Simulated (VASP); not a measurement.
**AlIn: structure and properties in VASP**

Aim: relax AlIn, then compute properties on the relaxed cell. The steps: full relaxation (PBE + D3(BJ)), second relaxation, density, ELF and potential (PBE + D3(BJ)), bands along the symmetry lines (PBE + D3(BJ)), density of states (PBE + D3(BJ)), bands along the symmetry lines (PBE + D3(BJ) + SOC) and total energy, forces and stress (PBE + D3(BJ)) with a changed input. The cell is invented: it takes the structure of COD entry 9012002, Al (space group 225 there), with some of its atoms replaced by other elements, volume scaled by an estimate. It may not be a known or stable phase. Left out of this account: at least 1 further run (elastic: elastic constants of a metal on too coarse a mesh).

Program: VASP 6.6.1. Level of theory: PBE with D3(BJ); plane waves and PAW (In_d, Al), in the first sound run; inputs show where later runs differ. Results are calculated unless marked as measured.

### Step 1. The starting structure

Before any relaxation, the start is as follows. It takes space group R-3m (No. 166, trigonal). Conventional cell: a = 3.077 Å, b = 3.077 Å, c = 15.075 Å, α = 90.00°, β = 90.00°, γ = 120.00°. In has 6 Al at 3.08 Å and 6 In at 3.08 Å nearest. Al has 6 In at 3.08 Å and 6 Al at 3.08 Å nearest. It derives from Al. It takes the structure of COD entry 9012002, Al (space group 225 there), with some of its atoms replaced by other elements, volume scaled by an estimate. Farther neighbours are not listed.

### Step 2. Full relaxation (PBE + D3(BJ))

Properties are meant for the cell that this level of theory prefers, so cell and atoms are relaxed first (ISIF = 3) until forces and stress are small; EDIFFG sets the threshold. PBE, the usual starting point, adds the gradient of the density. A dispersion term adds the long-range attraction that semilocal functionals lack. D3 with Becke-Johnson damping keeps a finite attraction at short range.

The input, INCAR:

```
SYSTEM = AlIn
PREC = Accurate
ENCUT = 400
EDIFF = 1E-06
NELM = 100
ISMEAR = 1
SIGMA = 0.2
LREAL = .FALSE.
ALGO = Normal
GGA = PE
IVDW = 12
NBANDS = 14
LORBIT = 11
LWAVE = .FALSE.
LCHARG = .FALSE.
IBRION = 2
NSW = 60
ISIF = 3
EDIFFG = -0.01
```

The input, POSCAR:

```
AlIn
1.0
    1.5386140000      0.8883190000      5.0250910000
   -1.5386140000      0.8883190000      5.0250910000
    0.0000000000     -1.7766380000      5.0250910000
In Al
1 1
Direct
    0.5000000000      0.5000000000      0.5000000000
    0.0000000000      0.0000000000      0.0000000000
```

The input, KPOINTS:

```
Automatic mesh
0
Gamma
7 7 7
0 0 0
```

Potentials, in the order of the species: In_d and Al (PBE family, release 64).

The run is started by

```
> mpirun -np 1 vasp_std
```

The log of the run:

```text
[banner, memory and clock lines left out]
running    1 mpi-ranks, on    1 nodes
 distrk:  each k-point on    1 cores,    1 groups
 distr:  one band on    1 cores,    1 groups

 POSCAR found type information on POSCAR InAl
 POSCAR found :  2 types and       2 ions
 LDA part: xc-table for (Slater+PW92), standard interpolation
 POSCAR, INCAR and KPOINTS ok, starting setup
 FFT: planning ... GRIDC
 FFT: planning ... GRID_SOFT
 FFT: planning ... GRID
 WAVECAR not read
 entering main loop
       N       E                     dE             d eps       ncg     rms          rms(c)
DAV:   1     0.786332362344E+02    0.78633E+02   -0.63490E+03  1254   0.110E+03
DAV:   2    -0.218549463681E+01   -0.80819E+02   -0.77310E+02  1304   0.261E+02
DAV:   3    -0.590736664632E+01   -0.37219E+01   -0.36905E+01  1598   0.578E+01
DAV:   4    -0.599961069516E+01   -0.92244E-01   -0.92211E-01  1572   0.903E+00
DAV:   5    -0.600368171052E+01   -0.40710E-02   -0.40710E-02  1778   0.162E+00    0.384E+00
DAV:   6    -0.593029435281E+01    0.73387E-01   -0.12500E-01  1604   0.663E+00    0.200E+00
DAV:   7    -0.591503259506E+01    0.15262E-01   -0.23540E-02  1706   0.237E+00    0.408E-01
DAV:   8    -0.591316520366E+01    0.18674E-02   -0.13335E-03  1526   0.411E-01    0.152E-01
DAV:   9    -0.591292859764E+01    0.23661E-03   -0.21884E-04  1388   0.146E-01    0.387E-02
DAV:  10    -0.591292838151E+01    0.21614E-06   -0.10955E-05  1664   0.267E-02    0.140E-02
DAV:  11    -0.591292844364E+01   -0.62128E-07   -0.96623E-07   924   0.154E-02
   1 F= -.66043424E+01 E0= -.66036108E+01  d E =-.660434E+01
 curvature:   0.00 expect dE= 0.000E+00 dE for cont linesearch  0.000E+00
 trial: gam= 0.00000 g(F)=  0.786E-58 g(S)=  0.210E-01 ort = 0.000E+00 (trialstep = 0.100E+01)
 search vector abs. value=  0.210E-01
 bond charge predicted
       N       E                     dE             d eps       ncg     rms          rms(c)
DAV:   1    -0.610208866310E+01   -0.18916E+00   -0.41548E+00  1676   0.375E+01    0.234E+00
DAV:   2    -0.597142685593E+01    0.13066E+00   -0.26367E-01  1562   0.989E+00    0.941E-01
DAV:   3    -0.594669060339E+01    0.24736E-01   -0.63939E-02  1690   0.480E+00    0.326E-01
DAV:   4    -0.594583953821E+01    0.85107E-03   -0.25572E-03  1388   0.522E-01    0.196E-01
DAV:   5    -0.594549018734E+01    0.34935E-03   -0.39754E-04  1744   0.275E-01    0.629E-02
DAV:   6    -0.594547665472E+01    0.13533E-04   -0.83273E-05  1730   0.109E-01    0.220E-02
DAV:   7    -0.594547676429E+01   -0.10957E-06   -0.26540E-06  1292   0.209E-02
   2 F= -.66155920E+01 E0= -.66150264E+01  d E =-.112497E-01
[... from here on, the cycles between the ionic steps are left out ...]
   3 F= -.66156898E+01 E0= -.66151092E+01  d E =-.113475E-01
   4 F= -.66167808E+01 E0= -.66159160E+01  d E =-.109100E-02
   5 F= -.66169313E+01 E0= -.66158514E+01  d E =-.124148E-02
   6 F= -.66169342E+01 E0= -.66158391E+01  d E =-.124435E-02
   7 F= -.66169369E+01 E0= -.66158129E+01  d E =-.124703E-02
   8 F= -.66169324E+01 E0= -.66157532E+01  d E =-.124253E-02
   9 F= -.66169369E+01 E0= -.66157923E+01  d E =-.124706E-02
 curvature:  -0.33 expect dE=-0.126E-04 dE for cont linesearch -0.714E-07
 ZBRENT: accuracy reached
 trial: gam= 0.07865 g(F)=  0.140E-57 g(S)=  0.386E-04 ort =-0.199E-04 (trialstep = 0.116E+01)
 search vector abs. value=  0.467E-04
 bond charge predicted
       N       E                     dE             d eps       ncg     rms          rms(c)
DAV:   1    -0.594537817413E+01   -0.14208E-02   -0.10481E-02  1670   0.171E+00    0.120E-01
DAV:   2    -0.594505435235E+01    0.32382E-03   -0.64572E-04  1568   0.492E-01    0.484E-02
DAV:   3    -0.594498683244E+01    0.67520E-04   -0.14693E-04  1664   0.234E-01    0.183E-02
DAV:   4    -0.594498205705E+01    0.47754E-05   -0.84758E-06  1536   0.318E-02    0.976E-03
DAV:   5    -0.594498051597E+01    0.15411E-05   -0.62790E-07   778   0.150E-02    0.200E-03
DAV:   6    -0.594498026619E+01    0.24977E-06   -0.45930E-07   664   0.797E-03
  10 F= -.66169620E+01 E0= -.66157712E+01  d E =-.250401E-04
 trial-energy change:   -0.000025  1 .order   -0.000029   -0.000043   -0.000014
 step:   1.7328(harm=  1.7328)  dis= 0.00000  next Energy=    -6.616969 (dE=-0.321E-04)
 reached required accuracy - stopping structural energy minimisation
```

Elapsed: 60 s, on 1 MPI rank of Intel Xeon 6975P-C (Granite Rapids), shared host; peak memory 0.22 GiB.

The logs omit lines about the potential files and the build; timing stands in the text.

Parts of OUTCAR (step 2):

```text
ion  position               nearest neighbor table
   1  0.500  0.500  0.500-   2 3.08   2 3.08   2 3.08   2 3.08   2 3.08   2 3.08
   2  0.000  0.000  0.000-   1 3.08   1 3.08   1 3.08   1 3.08   1 3.08   1 3.08

  LATTYP: Found a trigonal (rhomboedric) cell.
 ALAT       =     5.3299139998
 COS(alpha) =     0.8333332556

 Subroutine GETGRP returns: Found 12 space group operations
 (whereof 12 operations were pure point group operations)

The static configuration has the point symmetry D_3d.

 Found     44 irreducible k-points:

   k-points           NKPTS =     44   k-points in BZ     NKDIM =     44   number of bands    NBANDS=     14

   dimension x,y,z NGX =    36 NGY =   36 NGZ =   36
   dimension x,y,z NGXF=    72 NGYF=   72 NGZF=   72

   ENCUT  =  400.0 eV  29.40 Ry    5.42 a.u.   8.69  8.69  8.69*2*pi/ulx,y,z

   NELECT =      16.0000    total number of electrons

 k-points in reciprocal lattice and weights: Automatic mesh
   0.00000000  0.00000000  0.00000000       0.003
   0.14285714 -0.00000000 -0.00000000       0.017
   0.28571429  0.00000000  0.00000000       0.017
   0.42857143 -0.00000000 -0.00000000       0.017
   0.14285714  0.14285714 -0.00000000       0.017
   0.28571429  0.14285714 -0.00000000       0.035
   0.42857143  0.14285714 -0.00000000       0.035
  -0.42857143  0.14285714  0.00000000       0.035
  -0.28571429  0.14285714  0.00000000       0.035
[...]
0.42857143  0.42857143  0.42857143       0.006
  -0.42857143  0.42857143  0.42857143       0.017

 Edisp (eV)   -0.67298

 average (electrostatic) potential at core
       1 -93.4923       2 -73.0520

 E-fermi :   7.8571

 k-point     1 :       0.0000    0.0000    0.0000
  band No.  band energies     occupation
    ...
      4      -6.5583      2.00000
      5      -6.5583      2.00000
      6      -2.4648      2.00000
      7       4.0363      2.00000
      8       4.0894      2.00000
      9      16.6590      0.00000
     10      16.6590      0.00000
     11      18.7158      0.00000
     12      18.7158      0.00000
     13      19.3133      0.00000
    ...

 k-point     2 :       0.1429   -0.0000   -0.0000
  band No.  band energies     occupation
    ...
      4      -6.6231      2.00000
      5      -6.5712      2.00000
      6      -2.0165      2.00000
      7       3.8989      2.00000
      8       5.1044      2.00000
      9      13.1794      0.00000
     10      15.4106      0.00000
     11      15.9978      0.00000
     12      17.1175      0.00000
     13      17.5339      0.00000
    ...

 k-point     3 :       0.2857    0.0000    0.0000
  band No.  band energies     occupation
    ...
      4      -6.6025      2.00000
      5      -6.5768      2.00000
      6      -0.6497      2.00000
      7       4.6001      2.00000
      8       6.9614      2.00000
      9       8.8115     -0.00000
     10      11.9765      0.00000
     11      14.1811      0.00000
     12      15.3510      0.00000
     13      15.6562      0.00000
    ...

 Edisp (eV)   -0.67198

  Total       0.00791     0.00791    -0.00270     0.00000     0.00000    -0.00000
  in kB       0.29911     0.29911    -0.10220     0.00000     0.00000    -0.00000
  external pressure =        0.17 kB  Pullay stress =        0.00 kB

  energy-cutoff  :      400.00
  volume of cell :       42.36
      direct lattice vectors                 reciprocal lattice vectors
     1.570011792  0.906446511  4.961048188     0.318468946  0.183868176  0.067190102
    -1.570011792  0.906446511  4.961048188    -0.318468946  0.183868176  0.067190102
    -0.000000000 -1.812893022  4.961048188     0.000000000 -0.367736352  0.067190102

 POSITION                                       TOTAL-FORCE (eV/Angst)
 -----------------------------------------------------------------------------------
     -0.00000      0.00000      7.44157         0.000000      0.000000     -0.000000
     -1.57001     -0.90645      9.92210        -0.000000     -0.000000      0.000000
 -----------------------------------------------------------------------------------
    total drift:                                0.000000     -0.000000      0.000000

  FREE ENERGIE OF THE ION-ELECTRON SYSTEM (eV)
  ---------------------------------------------------
  free  energy   TOTEN  =        -6.6169619515 eV

  energy  without entropy=       -6.6133896532  energy(sigma->0) =       -6.61577119

 reached required accuracy - stopping structural energy minimisation

 total charge
# of ion       s       p       d       tot
------------------------------------------
    1        0.955   0.630   9.868  11.453
    2        0.479   0.259   0.000   0.737
--------------------------------------------------
tot          1.434   0.889   9.868  12.191

[... 3 further parts left out ...]
```

CONTCAR:

```
AlIn
   1.00000000000000
     1.5700117918837992    0.9064465108965262    4.9610481880794808
    -1.5700117918837992    0.9064465108965262    4.9610481880794808
    -0.0000000000000001   -1.8128930217930523    4.9610481880794808
  In              Al
     1     1
Direct
     0.5000000000000000    0.5000000000000000    0.5000000000000000
     0.0000000000000000    1.0000000000000000    1.0000000000000000
```

The k-mesh is coarse for a metal. Dispersion corrections of this kind ignore metallic screening and tend to overbind metals. The run keeps the 12 symmetry operations of its start, so it cannot find a distortion of lower symmetry.

The steps of the relaxation:

```csv
step,energy less that of the first step (eV),largest force (eV/Å),pressure (GPa),volume (Å³)
1,0.0000,0.0000,1.64,41.21
2,-0.0113,0.0000,-0.16,42.47
3,-0.0113,0.0000,-0.37,42.63
4,-0.0124,0.0000,-0.12,42.43
5,-0.0126,0.0000,0.07,42.33
6,-0.0126,0.0000,0.05,42.32
7,-0.0126,0.0000,0.07,42.31
8,-0.0126,0.0000,0.12,42.28
9,-0.0126,0.0000,0.08,42.30
10,-0.0126,0.0000,0.02,42.36
```

```csv
"conventional cell, symmetrised",before,after,change
a (Å),3.077,3.140,+2.0 %
b (Å),3.077,3.140,+2.0 %
c (Å),15.075,14.883,-1.3 %
volume (Å³/atom),20.60,21.18,+2.8 %
```

The relaxed structure:

```xyz
2
Lattice="1.5700 0.9064 4.9610 -1.5700 0.9064 4.9610 0.0000 -1.8129 4.9610" Properties=species:S:1:pos:R:3 pbc="T T T"
In    0.0000    0.0000    7.4416
Al    0.0000    0.0000    0.0000
```

Numbers from this step:

- electrons: 16
- bands: 14
- irreducible k-points: 44
- symmetry operations: 12
- free energy (TOTEN): -6.617 eV
- energy at zero smearing: -6.616 eV
- Fermi energy: 7.857 eV
- pressure: 0.01653 GPa
- metallic, judged on the points sampled: yes
- SCF cycles over all ionic steps: 59

It ends with forces that vanish by symmetry and a pressure of 0.02 GPa.

### Step 3. Second relaxation

The basis stayed that of the start cell while the cell moved. A rerun from the cell reached resets it; the error of the finite cutoff stays.

INCAR is that of step 2.

The input, POSCAR:

```
AlIn
1.0
    1.5700117919      0.9064465109      4.9610481881
   -1.5700117919      0.9064465109      4.9610481881
    0.0000000000     -1.8128930218      4.9610481881
In Al
1 1
Direct
    0.5000000000      0.5000000000      0.5000000000
    0.0000000000      0.0000000000      0.0000000000
```

KPOINTS is that of step 2.

The run is started by

```
> mpirun -np 1 vasp_std
```

The log of the run:

```text
[... set-up lines as in an earlier step ...]
 entering main loop
       N       E                     dE             d eps       ncg     rms          rms(c)
DAV:   1     0.815767343957E+02    0.81577E+02   -0.63701E+03  1256   0.110E+03
DAV:   2    -0.198249970411E+01   -0.83559E+02   -0.79921E+02  1316   0.265E+02
DAV:   3    -0.592570851546E+01   -0.39432E+01   -0.39185E+01  1676   0.598E+01
DAV:   4    -0.602172199273E+01   -0.96013E-01   -0.95992E-01  1504   0.934E+00
DAV:   5    -0.602636981458E+01   -0.46478E-02   -0.46478E-02  1786   0.177E+00    0.363E+00
DAV:   6    -0.596179700481E+01    0.64573E-01   -0.10208E-01  1544   0.616E+00    0.189E+00
DAV:   7    -0.594745999200E+01    0.14337E-01   -0.24074E-02  1732   0.244E+00    0.359E-01
DAV:   8    -0.594591644840E+01    0.15435E-02   -0.14827E-03  1532   0.500E-01    0.148E-01
DAV:   9    -0.594572194410E+01    0.19450E-03   -0.20622E-04  1334   0.134E-01    0.369E-02
DAV:  10    -0.594572234716E+01   -0.40306E-06   -0.12376E-05  1708   0.310E-02    0.146E-02
DAV:  11    -0.594572247066E+01   -0.12350E-06   -0.95114E-07   938   0.134E-02
   1 F= -.66177042E+01 E0= -.66165133E+01  d E =-.661770E+01
 curvature:   0.00 expect dE= 0.000E+00 dE for cont linesearch  0.000E+00
 trial: gam= 0.00000 g(F)=  0.156E-57 g(S)=  0.180E-04 ort = 0.000E+00 (trialstep = 0.100E+01)
 search vector abs. value=  0.180E-04
 reached required accuracy - stopping structural energy minimisation
```

The job ended after 11 s (1 MPI rank; peak memory 0.21 GiB).

OUTCAR, selected parts (step 3):

```text
  LATTYP: Found a trigonal (rhomboedric) cell.
 ALAT       =     5.2819107744
 COS(alpha) =     0.8232930206

The static configuration has the point symmetry D_3d.

 Found     44 irreducible k-points:

   ENCUT  =  400.0 eV  29.40 Ry    5.42 a.u.   8.61  8.61  8.61*2*pi/ulx,y,z

   NELECT =      16.0000    total number of electrons

 E-fermi :   7.8571

 k-point     1 :       0.0000    0.0000    0.0000
  band No.  band energies     occupation
    ...
      4      -6.5586      2.00000
      5      -6.5586      2.00000
      6      -2.4648      2.00000
      7       4.0362      2.00000
      8       4.0893      2.00000
      9      16.6590      0.00000
     10      16.6590      0.00000
     11      18.7136      0.00000
     12      18.7136      0.00000
     13      19.3133      0.00000
    ...

 k-point     2 :       0.1429   -0.0000    0.0000
  band No.  band energies     occupation
    ...
      4      -6.6233      2.00000
      5      -6.5714      2.00000
      6      -2.0164      2.00000
      7       3.8989      2.00000
      8       5.1044      2.00000
      9      13.1794      0.00000
     10      15.4106      0.00000
     11      15.9978      0.00000
     12      17.1167      0.00000
     13      17.5338      0.00000
    ...

 Edisp (eV)   -0.67198

  Total       0.01920     0.01920    -0.00276     0.00000     0.00000    -0.00000
  in kB       0.72599     0.72599    -0.10456     0.00000     0.00000    -0.00000
  external pressure =        0.45 kB  Pullay stress =        0.00 kB

  energy-cutoff  :      400.00
  volume of cell :       42.36
      direct lattice vectors                 reciprocal lattice vectors
     1.570011792  0.906446511  4.961048188     0.318468946  0.183868176  0.067190102
    -1.570011792  0.906446511  4.961048188    -0.318468946  0.183868176  0.067190102
     0.000000000 -1.812893022  4.961048188     0.000000000 -0.367736352  0.067190102

 POSITION                                       TOTAL-FORCE (eV/Angst)
 -----------------------------------------------------------------------------------
      0.00000      0.00000      7.44157         0.000000      0.000000     -0.000000
      0.00000      0.00000      0.00000        -0.000000     -0.000000      0.000000
 -----------------------------------------------------------------------------------
    total drift:                                0.000000     -0.000000      0.000000

  FREE ENERGIE OF THE ION-ELECTRON SYSTEM (eV)
  ---------------------------------------------------
  free  energy   TOTEN  =        -6.6177041559 eV

  energy  without entropy=       -6.6141316721  energy(sigma->0) =       -6.61651333

 total charge
# of ion       s       p       d       tot
------------------------------------------
    1        0.955   0.630   9.868  11.453
    2        0.479   0.259   0.000   0.737
--------------------------------------------------
tot          1.434   0.888   9.868  12.191

[... 4 parts as in an earlier step ...]

[... 7 further parts left out ...]
```

CONTCAR:

```
AlIn
   1.00000000000000
     1.5700117919000001    0.9064465108999999    4.9610481881000004
    -1.5700117919000001    0.9064465108999999    4.9610481881000004
     0.0000000000000000   -1.8128930217999999    4.9610481881000004
  In              Al
     1     1
Direct
     0.5000000000000000    0.5000000000000000    0.5000000000000000
     0.0000000000000000    0.0000000000000000    0.0000000000000000
```

Little changed from the start: no atom moved by 0.005 Å and no cell edge by 0.1 %.

Numbers from this step:

* free energy (TOTEN): -6.618 eV
* energy at zero smearing: -6.617 eV
* pressure: 0.04491 GPa
* SCF cycles over all ionic steps: 11

It ends with forces that vanish by symmetry and a pressure of 0.04 GPa. The volume moved by under 0.01 %: the run met its threshold at the first step.

[end of part 1 of 4]

[Lines on the potential files, build, host, timing and source positions are cut from VASP's logs without a mark.]

[Logs are printed without paths, hosts, clocks, repeated set-up lines and the standing remarks that a program may print on its own settings, such as how far it seeks lower states.]

[Hosts, paths, dates, database ids (printed as entryN), source tags and the programs' standing remarks are cut or masked in the printed files.]

[A measured line is paired with the nearest computed mode of its activity, which favours agreement.]

[In band tables of VASP the shares of atoms and orbitals are scaled to a sum of 1 inside the atoms' spheres.]
